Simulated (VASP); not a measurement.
# TaBe (Fm-3m) in VASP: reference runs

Reference runs on TaBe: the cell as given.

Everything below comes from runs of VASP 6.6.1. Logs are shortened: lines on timing, memory, paths and dates and some standing lists are left out, and cuts for length are marked.

**1. The crystal as given**

Symmetry: Fm-3m, No. 225, cubic system. Conventional cell: a = 4.334 Å, b = 4.334 Å, c = 4.334 Å, α = 90.00°, β = 90.00°, γ = 90.00°. Ta (site symmetry m-3m) is surrounded by 6 Be at 2.17 Å. Be (site symmetry m-3m) has 6 Ta at 2.17 Å as nearest neighbours.

The cell was built by a generator and needn't be a form met in nature.

**2. Single point, PBE**

Contents of INCAR:

```
SYSTEM = TaBe
ALGO = Normal ; EDIFF = 1E-7
ENCUT = 520 ; GGA = PE
ISIF = 2 ; ISMEAR = -1
LASPH = .TRUE. ; LCHARG = .FALSE.
LREAL = .FALSE. ; LWAVE = .FALSE.
NBANDS = 14 ; NELM = 60
PREC = Accurate ; SIGMA = 0.05
```

Contents of KPOINTS:

```
k-points
0
G
  11 11 11
  0 0 0
```

Contents of POSCAR:

```
TaBe
1.0
    0.0000000000      2.1670045700      2.1670045700
    2.1670045700      0.0000000000      2.1670045700
    2.1670045700      2.1670045700      0.0000000000
Ta Be
1 1
Direct
    0.5000000000      0.5000000000      0.5000000000
    0.0000000000      0.0000000000      0.0000000000
```

Potentials or basis: VASP PAW PBE potentials, release 64 (Ta_pv, Be).

Run with:

```bash
cat potpaw_PBE.64/Ta_pv/POTCAR potpaw_PBE.64/Be/POTCAR > POTCAR
mpirun -np 1 vasp_std > vasp.out
```

OUTCAR:

```text
SYSTEM = TaBe
   EDIFF = 1E-7
   ENCUT = 520
   GGA = PE
   ISIF = 2
   ISMEAR = -1
   LASPH = .TRUE.
   LREAL = .FALSE.
   NELM = 60
   PREC = Accurate

 ion  position               nearest neighbor table
   1  0.500  0.500  0.500-   2 2.17   2 2.17   2 2.17   2 2.17   2 2.17   2 2.17
   2  0.000  0.000  0.000-   1 2.17   1 2.17   1 2.17   1 2.17   1 2.17   1 2.17

  LATTYP: Found a face centered cubic cell.
 ALAT       =     4.3340091400

  Lattice vectors:

 A1 = (   0.0000000000,   2.1670045700,   2.1670045700)
 A2 = (   2.1670045700,   0.0000000000,   2.1670045700)
 A3 = (   2.1670045700,   2.1670045700,   0.0000000000)

Analysis of symmetry for initial positions (statically):
=====================================================================
 Subroutine PRICEL returns:
 Original cell was already a primitive cell.

 Routine SETGRP: Setting up the symmetry group for a
 face centered cubic supercell.

 Subroutine GETGRP returns: Found 48 space group operations
 (whereof 48 operations were pure point group operations)
 out of a pool of 48 trial point group operations.

The static configuration has the point symmetry O_h .

Analysis of symmetry for dynamics (positions and initial velocities):
=====================================================================
 Subroutine PRICEL returns:
 Original cell was already a primitive cell.

 Routine SETGRP: Setting up the symmetry group for a
 face centered cubic supercell.

 Subroutine GETGRP returns: Found 48 space group operations
 (whereof 48 operations were pure point group operations)
 out of a pool of 48 trial point group operations.

The dynamic configuration has the point symmetry O_h .

 Subroutine INISYM returns: Found 48 space group operations
 (whereof 48 operations are pure point group operations),
 and found     1 'primitive' translations

----------------------------------------------------------------------------------------

                                     Primitive cell

  volume of cell :      20.3521

  direct lattice vectors                    reciprocal lattice vectors
     0.000000000  2.167004570  2.167004570    -0.230733247  0.230733247  0.230733247
     2.167004570  0.000000000  2.167004570     0.230733247 -0.230733247  0.230733247
     2.167004570  2.167004570  0.000000000     0.230733247  0.230733247 -0.230733247

  length of vectors
     3.064607253  3.064607253  3.064607253     0.399641706  0.399641706  0.399641706

  position of ions in fractional coordinates (direct lattice)
     0.500000000  0.500000000  0.500000000
     0.000000000  0.000000000  0.000000000

  ion indices of the primitive-cell ions
   primitive index   ion index
                 1           1
                 2           2

----------------------------------------------------------------------------------------

 KPOINTS: k-points

Automatic generation of k-mesh.
 Grid dimensions read from file:
 generate k-points for:   11   11   11

 Generating k-lattice:

  Cartesian coordinates                     Fractional coordinates (reciprocal lattice)
    -0.020975750  0.020975750  0.020975750     0.090909091  0.000000000  0.000000000
     0.020975750 -0.020975750  0.020975750     0.000000000  0.090909091  0.000000000
     0.020975750  0.020975750 -0.020975750     0.000000000  0.000000000  0.090909091

  Length of vectors
     0.036331064  0.036331064  0.036331064

  Shift w.r.t. Gamma in fractional coordinates (k-lattice)
     0.000000000  0.000000000  0.000000000

 Subroutine IBZKPT returns following result:
 ===========================================

 Found     56 irreducible k-points:

 Following reciprocal coordinates:
            Coordinates               Weight
  0.000000  0.000000  0.000000      1.000000
  0.090909  0.000000  0.000000      8.000000
  0.181818  0.000000  0.000000      8.000000
  0.272727  0.000000  0.000000      8.000000
  0.363636  0.000000  0.000000      8.000000
  0.454545  0.000000  0.000000      8.000000
[... 16 lines left out ...]
 -0.272727  0.181818  0.000000     24.000000
 -0.181818  0.181818  0.000000     12.000000
 [... further k-points ...]
   k-points           NKPTS =     56   k-points in BZ     NKDIM =     56   number of bands    NBANDS=     14
   number of dos      NEDOS =    301   number of ions     NIONS =      2
   total plane-waves  NPLWV =  13824
   dimension x,y,z NGX =    24 NGY =   24 NGZ =   24
   dimension x,y,z NGXF=    48 NGYF=   48 NGZF=   48
   ions per type =               1   1
   NGX,Y,Z   is equivalent  to a cutoff of  13.02, 13.02, 13.02 a.u.
   NGXF,Y,Z  is equivalent  to a cutoff of  26.04, 26.04, 26.04 a.u.
 SYSTEM =  TaBe
   PREC   = accura    normal or accurate (medium, high low for compatibility)
   ISTART =      0    job   : 0-new  1-cont  2-samecut
   ICHARG =      2    charge: 1-file 2-atom 10-const
   ISPIN  =      1    spin polarized calculation?
   LNONCOLLINEAR =      F non collinear calculations
   LSORBIT =      F    spin-orbit coupling
   LASPH  =      T    aspherical Exc in radial PAW
   ENCUT  =  520.0 eV  38.22 Ry    6.18 a.u.   5.70  5.70  5.70*2*pi/ulx,y,z
   NELM   =     60;   NELMIN=  2; NELMDL= -5     # of ELM steps
   EDIFF  = 0.1E-06   stopping-criterion for ELM
   LREAL  =      F    real-space projection
   EDIFFG = 0.1E-05   stopping-criterion for IOM
   NSW    =      0    number of steps for IOM
   IBRION =     -1    ionic relax: 0-MD 1-quasi-New 2-CG
   NFREE  =      0    steps in history (QN), initial steepest desc. (CG)
   ISIF   =      2    stress and relaxation
   ISYM   =      2    0-nonsym 1-usesym 2-fastsym
   POTIM  = 0.5000    time-step for ionic-motion
   TEBEG  =    0.0;   TEEND  =   0.0 temperature during run
   PSTRESS=    0.0 pullay stress
   NELECT =      13.0000    total number of electrons
   NUPDOWN=      -1.0000    fix difference up-down
   EMIN   =  10.00;   EMAX   =-10.00  energy-range for DOS
   EFERMI =   0.00;   METHOD = LEGACY
   ISMEAR =    -1;   SIGMA  =   0.05  broadening in eV -4-tet -1-fermi 0-gaus
   EFERMI_NEDOS =   21; number of points for ismear=-14 and -15
   IALGO  =     38    algorithm
   IMIX   =      4    mixing-type and parameters
     AMIX     =   0.40;   BMIX     =  1.00
     AMIX_MAG =   1.60;   BMIX_MAG =  1.00
  volume/ion in A,a.u.               =      10.18        68.67
  Fermi-wavevector in a.u.,A,eV,Ry     =   1.409893  2.664311 27.045633  1.987798
  Thomas-Fermi vector in A             =   2.531902
   LORBIT       =      0    0 simple, 1 ext, 2 COOP (PROOUT), +10 PAW based schemes
   GGA     = PE    functional components
   LHFCALC =     F    Hartree Fock is set to
   AEXX    =    0.0000 exact exchange contribution
   IVDW    =     0    specifies the selected vdW correction
   LEPSILON=     F    determine dielectric tensor
   LRPA    =     F    only Hartree local field effects (RPA)
 non-spin polarized calculation
  energy-cutoff  :      520.00
  volume of cell :       20.35
 maximum number of plane-waves:       560
   NGX = 11   NGY = 11   NGZ = 11

 number of electron      13.0000000 magnetization

 Free energy of the ion-electron system (eV)
  ---------------------------------------------------
  ext. energy  EPLUGINS =         0.00000000
  ---------------------------------------------------
  free energy    TOTEN  =       -13.28805858 eV

  energy without entropy =      -13.27859273  energy(sigma->0) =      -13.28332566

 E-fermi :   7.0371     XC(G=0): -13.1443

 val. band max:        7.0315782687   @ k =  -0.3636   0.4545   0.1818
 cond. band min:       7.0535879458   @ k =  -0.3636   0.3636   0.0909
 fundamental gap:      0.0220096771
 Fermi energy:         7.0371307029

 k-point     1 :       0.0000    0.0000    0.0000
  band No.  band energies     occupation
      1     -25.3257      2.00000
      2     -25.3257      2.00000
      3     -25.3257      2.00000
      4      -1.8924      2.00000
      5       7.6756      0.00001
      6       7.6756      0.00001
      7       7.6756      0.00001
      8       9.9724      0.00000
      9       9.9725      0.00000
     10      14.5008      0.00000
     11      14.5008      0.00000
     12      14.5008      0.00000
     13      19.0037      0.00000
     14      22.9071      0.00000

 k-point     2 :       0.0909    0.0000    0.0000
  band No.  band energies     occupation
      1     -25.4026      2.00000
      2     -25.3345      2.00000
      3     -25.3345      2.00000
      4      -1.6174      2.00000
      5       7.2638      0.02128
      6       7.7539      0.00000
      7       7.7539      0.00000
      8       9.4359      0.00000
      9       9.4359      0.00000
     10      14.6863      0.00000
     11      15.5412      0.00000
     12      15.5412      0.00000
     13      19.6820      0.00000
     14      22.9069      0.00000

 k-point     3 :       0.1818    0.0000    0.0000
  band No.  band energies     occupation
      1     -25.6042      2.00000
      2     -25.3582      2.00000
      3     -25.3582      2.00000
      4      -0.8774      2.00000
      5       6.4460      1.99999
      6       7.3658      0.00279
      7       7.3658      0.00279
      8       9.3002      0.00000
      9       9.3002      0.00000
     10      14.9783      0.00000
     11      17.7634      0.00000
     12      17.7634      0.00000
     13      21.3952      0.00000
     14      22.9064      0.00000

 k-point     4 :       0.2727    0.0000    0.0000
  band No.  band energies     occupation
      1     -25.8588      2.00000
      2     -25.3888      2.00000
      3     -25.3888      2.00000
      4       0.0543      2.00000
      5       5.8704      2.00000
      6       6.4520      1.99998
      7       6.4520      1.99998
      8      10.2272      0.00000
      9      10.2272      0.00000
     10      15.1678      0.00000
     11      20.3821      0.00000
     12      20.3821      0.00000
     13      22.0576      0.00000
     14      22.9106      0.00000

 k-point     5 :       0.3636    0.0000    0.0000
  band No.  band energies     occupation
      1     -26.0841      2.00000
      2     -25.4168      2.00000
      3     -25.4168      2.00000
      4       0.7529      2.00000
      5       5.7213      2.00000
      6       5.7213      2.00000
      7       5.9365      2.00000
      8      11.4903      0.00000
      9      11.4903      0.00000
     10      15.2209      0.00000
     11      19.9802      0.00000
[... 276 lines left out ...]
 k-point    22 :      -0.3636    0.1818    0.0000
  band No.  band energies     occupation
      1     -26.1040      2.00000
      2     -25.6512      2.00000
      3     -25.4584      2.00000
      4       2.0458      2.00000
      5       4.7764      2.00000
      6       5.7303      2.00000
      7       5.9133      2.00000
      8      11.4633      0.00000
      9      13.1615      0.00000
     10      15.0464      0.00000
     11      19.3744      0.00000
     12      21.1077      0.00000
     13      22.9075      0.00000
     14      23.2171      0.00000

 k-point    23 :      -0.2727    0.1818    0.0000
  band No.  band energies     occupation
      1     -25.9808      2.00000
      2     -25.6269      2.00000
      3     -25.4144      2.00000
      4       1.5311      2.00000
      5       5.3122      2.00000
      6       5.3726      2.00000
      7       6.0584      2.00000
      8      10.1781      0.00000
      9      13.1219      0.00000
     10      16.0416      0.00000
     11      18.1367      0.00000
     12      21.6341      0.00000
     13      22.9083      0.00000
     14      24.0152      0.00000

 k-point    24 :      -0.1818    0.1818    0.0000
  band No.  band energies     occupation
      1     -25.8308      2.00000
      2     -25.5466      2.00000
      3     -25.3756      2.00000
      4       0.5794      2.00000
      5       5.5529      2.00000
      6       6.0773      2.00000
      7       6.4824      1.99997
      8       9.2011      0.00000
      9      11.9221      0.00000
     10      16.2995      0.00000
     11      17.6615      0.00000
     12      22.6862      0.00000
     13      22.8547      0.00000
     14      22.9816      0.00000

 [... further k-points ...]

------------------------ aborting loop because EDIFF is reached ----------------------------------------

  FORCE on cell =-STRESS in cart. coord.  units (eV):
  Direction    XX          YY          ZZ          XY          YZ          ZX
  --------------------------------------------------------------------------------------
  -------------------------------------------------------------------------------------
  Total       11.6701423     11.6701423     11.6701423      0.0000000     -0.0000000      0.0000000
  in kB      918.7074911    918.7074911    918.7074911      0.0000000     -0.0000000      0.0000000
  external PRESSURE =     918.7074911 kB  Pullay stress =       0.0000000 kB

 VOLUME and BASIS-vectors are now :
 -----------------------------------------------------------------------------
  energy-cutoff  :      520.00
  volume of cell :       20.35
      direct lattice vectors                 reciprocal lattice vectors
     0.000000000  2.167004570  2.167004570    -0.230733247  0.230733247  0.230733247
     2.167004570  0.000000000  2.167004570     0.230733247 -0.230733247  0.230733247
     2.167004570  2.167004570  0.000000000     0.230733247  0.230733247 -0.230733247

 POSITION                                       TOTAL-FORCE (eV/Angst)
 -----------------------------------------------------------------------------------
      2.16700      2.16700      2.16700        -0.000000     -0.000000      0.000000
      0.00000      0.00000      0.00000         0.000000      0.000000     -0.000000
 -----------------------------------------------------------------------------------
    total drift:                               -0.000000     -0.000000      0.000000

  FREE ENERGIE OF THE ION-ELECTRON SYSTEM (eV)
  ---------------------------------------------------
  free  energy   TOTEN  =       -13.2880585838 eV

  energy  without entropy=      -13.2785927326  energy(sigma->0) =      -13.28332566
```

It took 5.9 s on 1 thread of Intel Xeon 6975P-C (Granite Rapids), shared host; peak memory 0.14 GiB.

Results:

- Free energy: -13.2881 eV
- Pressure: 91.9 GPa
- Band gap on the k mesh: none (metal or under the smearing width)

Caveat: the pressure on the cell as given is tens of GPa. Spin-orbit coupling is left out, which matters for the levels of Ta.
